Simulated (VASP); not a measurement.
# GaSb (F-43m) in VASP: notebook, part 2 of 2

VASP 6.6.1.

## (3) Single point, HSE06

This run uses another cell than the first one, of 28.54 Å³/atom.

File POSCAR:

```
GaSb
1.0
    0.0000000000      3.0560468101      3.0560468101
    3.0560468101      0.0000000000      3.0560468101
    3.0560468101      3.0560468101      0.0000000000
Sb Ga
1 1
Direct
    0.7500000000      0.7500000000      0.7500000000
    0.0000000000      0.0000000000      0.0000000000
```

File INCAR.step1:

```
SYSTEM = GaSb
PREC = Accurate
ENCUT = 520
EDIFF = 1E-5
ISMEAR = -1
SIGMA = 0.02
LREAL = .FALSE.
LASPH = .TRUE.
NELM = 60
ALGO = Normal
ISIF = 2
LWAVE = .TRUE.
GGA = PE
NBANDS = 16
LUSENCCL = .FALSE.
```

File INCAR.step2:

```
SYSTEM = GaSb
PREC = Accurate
ENCUT = 520
EDIFF = 1E-6
ISMEAR = -1
SIGMA = 0.02
LREAL = .FALSE.
LASPH = .TRUE.
NELM = 60
ALGO = Normal
ISIF = 2
LWAVE = .FALSE.
LCHARG = .TRUE.
GGA = PE
LHFCALC = .TRUE.
HFSCREEN = 0.2079
PRECFOCK = Normal
LELF = .TRUE.
LVHAR = .TRUE.
ISTART = 1
NBANDS = 16
LUSENCCL = .FALSE.
```

File KPOINTS:

```
Automatic mesh
0
G
  5 5 5
  0 0 0
```

Potentials or basis: VASP PAW PBE potentials, release 64 (Sb, Ga_d).

Launch:

```sh
$ cat potpaw_PBE.64/Sb/POTCAR potpaw_PBE.64/Ga_d/POTCAR > POTCAR
$ cp INCAR.step1 INCAR
$ mpirun -np 1 vasp_std > vasp.out
$ cp INCAR.step2 INCAR
$ mpirun -np 1 vasp_std > vasp.out
```

OUTCAR:

```text
SYSTEM = GaSb
   PREC = Accurate
   ENCUT = 520
   EDIFF = 1E-6
   ISMEAR = -1
   LREAL = .FALSE.
   LASPH = .TRUE.
   NELM = 60
   ISIF = 2
   GGA = PE
   LHFCALC = .TRUE.
   HFSCREEN = 0.2079
   PRECFOCK = Normal
   ISTART = 1

 ion  position               nearest neighbor table
   1  0.750  0.750  0.750-   2 2.65   2 2.65   2 2.65   2 2.65
   2  0.000  0.000  0.000-   1 2.65   1 2.65   1 2.65   1 2.65

  LATTYP: Found a face centered cubic cell.
 ALAT       =     6.1120936202

  Lattice vectors:

 A1 = (   0.0000000000,   3.0560468101,   3.0560468101)
 A2 = (   3.0560468101,   0.0000000000,   3.0560468101)
 A3 = (   3.0560468101,   3.0560468101,   0.0000000000)

Analysis of symmetry for initial positions (statically):
=====================================================================
 Subroutine PRICEL returns:
 Original cell was already a primitive cell.

 Routine SETGRP: Setting up the symmetry group for a
 face centered cubic supercell.

 Subroutine GETGRP returns: Found 24 space group operations
 (whereof 24 operations were pure point group operations)
 out of a pool of 48 trial point group operations.

The static configuration has the point symmetry T_d .

Analysis of symmetry for dynamics (positions and initial velocities):
=====================================================================
 Subroutine PRICEL returns:
 Original cell was already a primitive cell.

 Routine SETGRP: Setting up the symmetry group for a
 face centered cubic supercell.

 Subroutine GETGRP returns: Found 24 space group operations
 (whereof 24 operations were pure point group operations)
 out of a pool of 48 trial point group operations.

The dynamic configuration has the point symmetry T_d .

 Subroutine INISYM returns: Found 24 space group operations
 (whereof 24 operations are pure point group operations),
 and found     1 'primitive' translations

[... 105 lines left out ...]
   LHFCALC =     T    Hartree Fock is set to
   PRECFOCK=normal    Normal, Fast or Accurate (Low or Medium for compatibility)
   ENCUT4O =  -1.0   cutoff for four orbital integrals eV
   NKREDX  =     1    reduce k-point grid by
   NKREDY  =     1    reduce k-point grid by
   NKREDZ  =     1    reduce k-point grid by
   AEXX    =    0.2500 exact exchange contribution
   HFSCREEN=    0.2079 screening length (either q_TF or 0.3 A-1)
   HFSCREENC=   0.2079 screening length for correlation (either q_TF or 0.3 A-1)
   ENCUTFOCK=  -1.0 apply spherical cutoff to Coloumb kernel
   IVDW    =     0    specifies the selected vdW correction
   LEPSILON=     F    determine dielectric tensor
   LRPA    =     F    only Hartree local field effects (RPA)
 non-spin polarized calculation
  energy-cutoff  :      520.00
  volume of cell :       57.08
 maximum number of plane-waves:      1552
  NGX = 28; NGY = 28; NGZ = 28

 number of electron      17.9999985 magnetization

 Free energy of the ion-electron system (eV)
  ---------------------------------------------------
  ext. energy  EPLUGINS =         0.00000000
  ---------------------------------------------------
  free energy    TOTEN  =        -8.88960644 eV

  energy without entropy =       -8.88960644  energy(sigma->0) =       -8.88960644

 E-fermi :   4.9893     XC(G=0):  -7.5840

 val. band max:        4.5041125673   @ k =   0.0000   0.0000   0.0000
 cond. band min:       5.3915667596   @ k =   0.0000   0.0000   0.0000
 fundamental gap:      0.8874541924
 Fermi energy:         4.9893010615

 k-point     1 :       0.0000    0.0000    0.0000
  band No.  band energies     occupation
      1     -13.1615      2.00000
      2     -13.1615      2.00000
      3     -13.1615      2.00000
      4     -13.1094      2.00000
      5     -13.1094      2.00000
      6      -8.0651      2.00000
[... 167 lines left out ...]
      3     -13.1422      2.00000
      4     -13.1147      2.00000
      5     -13.1087      2.00000
      6      -5.6437      2.00000
[... 8 lines left out ...]
     15      14.9411      0.00000
     16      17.4690      0.00000

------------------------ aborting loop because EDIFF is reached ----------------------------------------

  FORCE on cell =-STRESS in cart. coord.  units (eV):
  Direction    XX          YY          ZZ          XY          YZ          ZX
  --------------------------------------------------------------------------------------
  -------------------------------------------------------------------------------------
  Total        0.1019325      0.1019325      0.1019325      0.0000000     -0.0000000     -0.0000000
  in kB        2.8609693      2.8609693      2.8609693      0.0000000     -0.0000000     -0.0000000
  external PRESSURE =       2.8609693 kB  Pullay stress =       0.0000000 kB

 VOLUME and BASIS-vectors are now :
 -----------------------------------------------------------------------------
  energy-cutoff  :      520.00
  volume of cell :       57.08
      direct lattice vectors                 reciprocal lattice vectors
     0.000000000  3.056046810  3.056046810    -0.163610059  0.163610059  0.163610059
     3.056046810  0.000000000  3.056046810     0.163610059 -0.163610059  0.163610059
     3.056046810  3.056046810  0.000000000     0.163610059  0.163610059 -0.163610059

 POSITION                                       TOTAL-FORCE (eV/Angst)
 -----------------------------------------------------------------------------------
      4.58407      4.58407      4.58407        -0.000000     -0.000000     -0.000000
      0.00000      0.00000      0.00000         0.000000      0.000000      0.000000
 -----------------------------------------------------------------------------------
    total drift:                                0.000055      0.000056      0.000033

  FREE ENERGIE OF THE ION-ELECTRON SYSTEM (eV)
  ---------------------------------------------------
  free  energy   TOTEN  =        -8.8896064362 eV

  energy  without entropy=       -8.8896064362  energy(sigma->0) =       -8.88960644
```

Wall time 2.3 min (1 × NVIDIA H100 80GB with 1 thread of AMD EPYC 7R13 (Zen 3), shared host); peak memory 1.2 GiB.

Results:

```
Free energy            : -8.8896 eV
Pressure               : 0.3 GPa
Band gap on the k mesh : 0.89 eV
```

Levels at points of the mesh, in eV from the valence-band top:
```csv
k point,band 5,band 6,band 7,band 8,band 9,band 10,band 11,band 12,band 13,band 14
"(0.00, 0.00, 0.00)",-17.61,-12.57,0.00,0.00,0.00,0.89,3.48,3.48,3.48,6.67
```

Caveat: the PAW data sets were made with another functional, which shifts forces and pressure a little; spin-orbit coupling is left out, which moves the levels of the heavy elements; an odd mesh through Γ misses points on the zone boundary, where band edges can lie.

## (4) Single point, HSE06

This run uses another cell than the first one, of 29.11 Å³/atom.

File POSCAR:

```
GaSb
1.0
    0.0000000000      3.0762861205      3.0762861205
    3.0762861205      0.0000000000      3.0762861205
    3.0762861205      3.0762861205      0.0000000000
Sb Ga
1 1
Direct
    0.7500000000      0.7500000000      0.7500000000
    0.0000000000      0.0000000000      0.0000000000
```

File INCAR.step1:

```
SYSTEM = GaSb
PREC = Accurate ; ENCUT = 520
EDIFF = 1E-5 ; ISMEAR = -1
SIGMA = 0.02 ; LREAL = .FALSE.
LASPH = .TRUE. ; NELM = 60
ALGO = Normal ; ISIF = 2
LWAVE = .TRUE. ; LCHARG = .FALSE.
NBANDS = 16 ; GGA = PE
LUSENCCL = .FALSE.
```

File INCAR.step2:

```
SYSTEM = GaSb
PREC = Accurate ; ENCUT = 520
EDIFF = 1E-7 ; ISMEAR = -1
SIGMA = 0.02 ; LREAL = .FALSE.
LASPH = .TRUE. ; NELM = 60
ALGO = Normal ; ISIF = 2
LWAVE = .FALSE. ; LCHARG = .FALSE.
GGA = PE ; LHFCALC = .TRUE.
HFSCREEN = 0.2079 ; PRECFOCK = Normal
NBANDS = 16 ; ISTART = 1
LUSENCCL = .FALSE.
```

File KPOINTS:

```
regular mesh
0
G
  5 5 5
  0 0 0
```

Launch:

```sh
$ cat potpaw_PBE.64/Sb/POTCAR potpaw_PBE.64/Ga_d/POTCAR > POTCAR
$ cp INCAR.step1 INCAR
$ mpirun -np 1 vasp_std > vasp.out
$ cp INCAR.step2 INCAR
$ mpirun -np 1 vasp_std > vasp.out
```

Wall time 11 min (1 × NVIDIA H100 80GB with 1 thread of AMD EPYC 7R13 (Zen 3), shared host); peak memory 1.2 GiB.

It converged, with:

```yaml
Free_energy: -8.8875 eV
Pressure: -0.8 GPa
Band_gap_on_the_k_mesh: 0.72 eV
```

Levels at points of the mesh, in eV from the valence-band top:
| k point | band 7 | band 8 | band 9 | band 10 | band 11 | band 12 |
| --- | --- | --- | --- | --- | --- | --- |
| (0.00, 0.00, 0.00) | 0.00 | 0.00 | 0.00 | 0.72 | 3.48 | 3.48 |

Caveat: the PAW data sets were made with another functional, which shifts forces and pressure a little; spin-orbit coupling is left out, which moves the levels of the heavy elements; an odd mesh through Γ misses points on the zone boundary, where band edges can lie.

## (5) Single point, HSE06

This run uses another cell than the first one, of 29.68 Å³/atom.

File POSCAR:

```
GaSb
1.0
    0.0000000000      3.0962625642      3.0962625642
    3.0962625642      0.0000000000      3.0962625642
    3.0962625642      3.0962625642      0.0000000000
Sb Ga
1 1
Direct
    0.7500000000      0.7500000000      0.7500000000
    0.0000000000      0.0000000000      0.0000000000
```

INCAR.step1: that of step 4 with these lines changed.

```diff
@@ -4,3 +4,3 @@
 SIGMA = 0.02 ; LREAL = .FALSE.
-LASPH = .TRUE. ; NELM = 60
+LASPH = .TRUE. ; NELM = 80
 ALGO = Normal ; ISIF = 2
```

INCAR.step2: that of step 4 with these lines changed.

```diff
@@ -4,3 +4,3 @@
 SIGMA = 0.02 ; LREAL = .FALSE.
-LASPH = .TRUE. ; NELM = 60
+LASPH = .TRUE. ; NELM = 80
 ALGO = Normal ; ISIF = 2
```

KPOINTS is that of step 4.

Launch:

```sh
$ cat potpaw_PBE.64/Sb/POTCAR potpaw_PBE.64/Ga_d/POTCAR > POTCAR
$ cp INCAR.step1 INCAR
$ mpirun -np 1 vasp_std > vasp.out
$ cp INCAR.step2 INCAR
$ mpirun -np 1 vasp_std > vasp.out
```

Wall time 10 min (1 × NVIDIA H100 80GB with 1 thread of AMD EPYC 7R13 (Zen 3), shared host); peak memory 1.2 GiB.

Results (log left out):

```
Free energy            : -8.8782 eV
Pressure               : -1.8 GPa
Band gap on the k mesh : 0.57 eV
```

Levels at points of the mesh, in eV from the valence-band top:
| k point | band 5 | band 6 | band 7 | band 8 | band 9 | band 10 | band 11 | band 12 | band 13 | band 14 |
| --- | --- | --- | --- | --- | --- | --- | --- | --- | --- | --- |
| (0.00, 0.00, 0.00) | -17.57 | -12.29 | 0.00 | 0.00 | 0.00 | 0.57 | 3.49 | 3.49 | 3.49 | 6.62 |

Caveat: the PAW data sets were made with another functional, which shifts forces and pressure a little; spin-orbit coupling is left out, which moves the levels of the heavy elements; an odd mesh through Γ misses points on the zone boundary, where band edges can lie.

## (6) Single point, HSE06

This run uses another cell than the first one, of 30.25 Å³/atom.

File POSCAR:

```
GaSb
1.0
    0.0000000000      3.1159845135      3.1159845135
    3.1159845135      0.0000000000      3.1159845135
    3.1159845135      3.1159845135      0.0000000000
Sb Ga
1 1
Direct
    0.7500000000      0.7500000000      0.7500000000
    0.0000000000      0.0000000000      0.0000000000
```

File INCAR.step1:

```
SYSTEM = GaSb
  PREC = Accurate
  ENCUT = 520
  EDIFF = 1E-5
  ISMEAR = -1
  SIGMA = 0.02
  LREAL = .False.
  LASPH = .True.
  NELM = 80
  ALGO = Normal
  ISIF = 2
  LWAVE = .True.
  GGA = PE
  NBANDS = 16
  LUSENCCL = .False.
```

File INCAR.step2:

```
SYSTEM = GaSb
  PREC = Accurate
  ENCUT = 520
  EDIFF = 1E-6
  ISMEAR = -1
  SIGMA = 0.02
  LREAL = .False.
  LASPH = .True.
  NELM = 80
  ALGO = Normal
  ISIF = 2
  LWAVE = .False.
  LCHARG = .True.
  GGA = PE
  LHFCALC = .True.
  HFSCREEN = 0.2079
  PRECFOCK = Normal
  LELF = .True.
  LVHAR = .True.
  ISTART = 1
  NBANDS = 16
  LUSENCCL = .False.
```

File KPOINTS:

```
regular mesh
0
Gamma
  5 5 5
  0 0 0
```

Potentials or basis: VASP PAW PBE potentials, release 64 (Sb, Ga_d).

Launch:

```sh
$ cat potpaw_PBE.64/Sb/POTCAR potpaw_PBE.64/Ga_d/POTCAR > POTCAR
$ cp INCAR.step1 INCAR
$ mpirun -np 1 vasp_std > vasp.out
$ cp INCAR.step2 INCAR
$ mpirun -np 1 vasp_std > vasp.out
```

OUTCAR:

```text
SYSTEM = GaSb
   PREC = Accurate
   ENCUT = 520
   EDIFF = 1E-6
   ISMEAR = -1
   LREAL = .False.
   LASPH = .True.
   NELM = 80
   ISIF = 2
   GGA = PE
   LHFCALC = .True.
   HFSCREEN = 0.2079
   PRECFOCK = Normal
   ISTART = 1

 ion  position               nearest neighbor table
   1  0.750  0.750  0.750-   2 2.70   2 2.70   2 2.70   2 2.70
   2  0.000  0.000  0.000-   1 2.70   1 2.70   1 2.70   1 2.70

  LATTYP: Found a face centered cubic cell.
 ALAT       =     6.2319690270

  Lattice vectors:
[... 368 lines left out ...]

------------------------ aborting loop because EDIFF is reached ----------------------------------------

  FORCE on cell =-STRESS in cart. coord.  units (eV):
  Direction    XX          YY          ZZ          XY          YZ          ZX
  --------------------------------------------------------------------------------------
  -------------------------------------------------------------------------------------
  Total       -0.9784284     -0.9784284     -0.9784284     -0.0000000      0.0000000     -0.0000000
  in kB      -25.9073974    -25.9073974    -25.9073974     -0.0000000      0.0000000     -0.0000000
  external PRESSURE =     -25.9073974 kB  Pullay stress =       0.0000000 kB

 VOLUME and BASIS-vectors are now :
 -----------------------------------------------------------------------------
  energy-cutoff  :      520.00
  volume of cell :       60.51
      direct lattice vectors                 reciprocal lattice vectors
     0.000000000  3.115984513  3.115984513    -0.160462928  0.160462928  0.160462928
     3.115984513  0.000000000  3.115984513     0.160462928 -0.160462928  0.160462928
     3.115984513  3.115984513  0.000000000     0.160462928  0.160462928 -0.160462928

 POSITION                                       TOTAL-FORCE (eV/Angst)
 -----------------------------------------------------------------------------------
      4.67398      4.67398      4.67398        -0.000000      0.000000     -0.000000
      0.00000      0.00000      0.00000         0.000000     -0.000000      0.000000
 -----------------------------------------------------------------------------------
    total drift:                                0.000029      0.000035      0.000016

  FREE ENERGIE OF THE ION-ELECTRON SYSTEM (eV)
  ---------------------------------------------------
  free  energy   TOTEN  =        -8.8624686215 eV

  energy  without entropy=       -8.8624682124  energy(sigma->0) =       -8.86246842
```

OSZICAR.step1:

```text
N       E                     dE             d eps       ncg     rms          rms(c)
DAV:   1     0.847536592751E+02    0.84754E+02   -0.84327E+03   320   0.133E+03
DAV:   2    -0.468721270089E+00   -0.85222E+02   -0.81962E+02   384   0.308E+02
DAV:   3    -0.723206266243E+01   -0.67633E+01   -0.67451E+01   368   0.677E+01
DAV:   4    -0.735074530470E+01   -0.11868E+00   -0.11867E+00   416   0.102E+01
DAV:   5    -0.735354555124E+01   -0.28002E-02   -0.28002E-02   384   0.135E+00    0.300E+00
DAV:   6    -0.731218910040E+01    0.41356E-01   -0.65161E-02   480   0.380E+00    0.178E+00
DAV:   7    -0.730123756639E+01    0.10952E-01   -0.37246E-02   352   0.148E+00    0.358E-01
DAV:   8    -0.730243089724E+01   -0.11933E-02   -0.45734E-03   392   0.739E-01    0.769E-02
DAV:   9    -0.730297358810E+01   -0.54269E-03   -0.69326E-04   368   0.207E-01    0.296E-02
DAV:  10    -0.730305032157E+01   -0.76733E-04   -0.81111E-05   352   0.491E-02    0.925E-03
DAV:  11    -0.730306174615E+01   -0.11425E-04   -0.18404E-05   384   0.346E-02    0.589E-03
DAV:  12    -0.730306314644E+01   -0.14003E-05   -0.24670E-06   296   0.897E-03
   1 F= -.73030631E+01 E0= -.73027576E+01  d E =-.611055E-03
```

Run time: 18 min. Hardware: 1 × NVIDIA H100 80GB with 1 thread of AMD EPYC 7R13 (Zen 3), shared host; peak memory 1.2 GiB.

Results:

* Free energy: -8.8625 eV
* Pressure: -2.6 GPa
* Band gap on the k mesh: 0.41 eV

Caveat: the PAW data sets were made with another functional, which shifts forces and pressure a little; spin-orbit coupling is left out, which moves the levels of the heavy elements.

## (7) Summary

```csv
cell,gap on the mesh (eV),pressure (GPa)
"a = 4.234 Å, angles 60.0°, 2 atoms",1.32,4.3
"a = 4.322 Å, angles 60.0°, 2 atoms",0.89,0.3
"a = 4.351 Å, angles 60.0°, 2 atoms",0.72,-0.8
"a = 4.379 Å, angles 60.0°, 2 atoms",0.57,-1.8
"a = 4.407 Å, angles 60.0°, 2 atoms",0.41,-2.6
```

Alike in all rows: task single point; level HSE06; potentials or basis VASP PAW PBE potentials, release 64 (Sb, Ga_d); no spin polarisation; k mesh 5 × 5 × 5; cutoff (eV) 520; smearing fermi-dirac 0.02 eV.

Caveats: the PAW data sets were made with another functional, which shifts forces and pressure a little; spin-orbit coupling is left out, which moves the levels of the heavy elements; an odd mesh through Γ misses points on the zone boundary, where band edges can lie (at least some runs); the cell stands under pressure (at least some runs).

Absolute energies hang on the potentials; compare differences alone.
